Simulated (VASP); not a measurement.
All values below come from PBEsol GGA, VASP's PBE PAW potentials (set 64) (plane waves; VASP 6.6.1).

The input files of a VASP run:

KPOINTS:
```
k-points along high-symmetry lines
15
Line-mode
Reciprocal
  0.000000   0.000000   0.000000 ! GAMMA
  0.000000   0.500000   0.000000 ! X

  0.000000   0.500000   0.000000 ! X
  0.500000   0.500000   0.000000 ! M

  0.500000   0.500000   0.000000 ! M
  0.000000   0.000000   0.000000 ! GAMMA

  0.000000   0.000000   0.000000 ! GAMMA
  0.500000   0.500000   0.500000 ! R

  0.500000   0.500000   0.500000 ! R
  0.000000   0.500000   0.000000 ! X

  0.500000   0.500000   0.500000 ! R
  0.500000   0.500000   0.000000 ! M
```

**INCAR**
```
! general
SYSTEM  = Eu
PREC    = Accurate
ENCUT   = 400
LREAL   = .FALSE.   ! projection in real space or not
LASPH   = .TRUE.
ICHARG  = 11

! electronic loop
EDIFF   = 1E-7   ! SCF stop (eV)
NELM    = 100   ! most electronic steps
ALGO    = Normal   ! blocked Davidson
LMAXMIX = 6

! smearing
ISMEAR  = 0   ! Gaussian
SIGMA   = 0.05   ! width (eV)

! functional
GGA     = PS   ! PBEsol

! output
LWAVE   = .FALSE.
LCHARG  = .FALSE.
LORBIT  = 11
```

**POSCAR**
```
Eu
3.3119140
  0.9999998951   0.0000000000   0.0000000000
  0.0000000000   0.9999998951   0.0000000000
  0.0000000000   0.0000000000   0.9999998951
Eu
1
direct
  0.0000000000   0.0000000000   0.0000000000
```

POTCAR, in this order: Eu_2 (PBE.64 set). Program: vasp_std. Read from the step before: CHGCAR.

The run wrote:

File OUTCAR:
```
 ion  position               nearest neighbor table
   1  0.000  0.000  0.000-
  LATTYP: Found a simple cubic cell.
 ALAT       =     3.3119136525
 Subroutine PRICEL returns:
 Original cell was already a primitive cell.
 Subroutine GETGRP returns: Found 48 space group operations
The static configuration has the point symmetry O_h .
The dynamic configuration has the point symmetry O_h .
 Subroutine INISYM returns: Found 48 space group operations
   k-points           NKPTS =     90   k-points in BZ     NKDIM =     90   number of bands    NBANDS=      8
   number of dos      NEDOS =    301   number of ions     NIONS =      1
   total plane-waves  NPLWV =  13824
   dimension x,y,z NGX =    24 NGY =   24 NGZ =   24
   dimension x,y,z NGXF=    48 NGYF=   48 NGZF=   48
   ions per type =               1
   PREC   = accura    normal or accurate (medium, high low for compatibility)
   ISTART =      0    job   : 0-new  1-cont  2-samecut
   ICHARG =     11    charge: 1-file 2-atom 10-const
   ISPIN  =      1    spin polarized calculation?
   LNONCOLLINEAR =      F non collinear calculations
   LSORBIT =      F    spin-orbit coupling
   INIWAV =      1    electr: 0-lowe 1-rand  2-diag
   ENCUT  =  400.0 eV  29.40 Ry    5.42 a.u.   5.40  5.40  5.40*2*pi/ulx,y,z
   NELM   =    100;   NELMIN=  2; NELMDL= -5     # of ELM steps
...
```

### OSZICAR
```
       N       E                     dE             d eps       ncg     rms          rms(c)
DAV:   1     0.876964628295E+01    0.87696E+01   -0.35642E+03  1528   0.698E+02
DAV:   2    -0.227608777707E+01   -0.11046E+02   -0.10517E+02  2240   0.103E+02
DAV:   3    -0.238994515651E+01   -0.11386E+00   -0.10544E+00  1696   0.725E+00
DAV:   4    -0.239129225165E+01   -0.13471E-02   -0.13454E-02  2544   0.123E+00
DAV:   5    -0.239129508621E+01   -0.28346E-05   -0.28342E-05  1720   0.339E-02
DAV:   6    -0.239129509424E+01   -0.80323E-08   -0.83534E-08  2512   0.331E-03
   1 F= -.23912951E+01 E0= -.23888452E+01  d E =-.489987E-02
```

### OUTCAR
```
 val. band max:        2.1354947409   @ k =   0.5000   0.5000   0.4643

 cond. band min:       2.1627574223   @ k =   0.5000   0.5000   0.5000



 k-point     1 :       0.0000    0.0000    0.0000
  band No.  band energies     occupation
      1     -16.1788      2.00000
      2     -16.1788      2.00000
      3     -16.1788      2.00000
      4      -1.5748      2.00000
      5       2.3674      0.00000
      6       2.3674      0.00000
      7       9.4362      0.00000
      8       9.4362      0.00000

 k-point     2 :       0.0000    0.0357    0.0000
  band No.  band energies     occupation
      1     -16.1950      2.00000
      2     -16.1774      2.00000
      3     -16.1774      2.00000
      4      -1.5457      2.00000
      5       2.3764      0.00000
      6       2.3971      0.00000
      7       9.3494      0.00000
      8       9.3762      0.00000

 k-point     3 :       0.0000    0.0714    0.0000
  band No.  band energies     occupation
      1     -16.2427      2.00000
      2     -16.1734      2.00000
      3     -16.1734      2.00000
      4      -1.4599      2.00000
      5       2.4032      0.00000
      6       2.4851      0.00000
      7       9.1158      0.00000
      8       9.1162      0.00000

 k-point     4 :       0.0000    0.1071    0.0000
  band No.  band energies     occupation
      1     -16.3185      2.00000
      2     -16.1670      2.00000
      3     -16.1670      2.00000
      4      -1.3221      2.00000
      5       2.4470      0.00000
      6       2.6272      0.00000
      7       8.7902      0.00000
      8       8.7908      0.00000

 k-point     5 :       0.0000    0.1429    0.0000
  band No.  band energies     occupation
      1     -16.4173      2.00000
      2     -16.1584      2.00000
      3     -16.1584      2.00000
      4      -1.1392      2.00000
      5       2.5066      0.00000
      6       2.8150      0.00000
      7       8.4212      0.00000
      8       8.4212      0.00000
...
```

The 4f electrons are frozen in the core of the lanthanide potential, so 4f levels and their magnetism are missing. The run gives a metal: the "val. band max" and "cond. band min" in the log are only the states nearest the Fermi level on this path, not the edges of a gap. The density is held fixed in this step, so its total energy and stress have no physical meaning.

The structure was generated: Eu was put into the simple-cubic type (Pm-3m), which need not be its known phase. It was relaxed first, which changed the volume by -34 %.
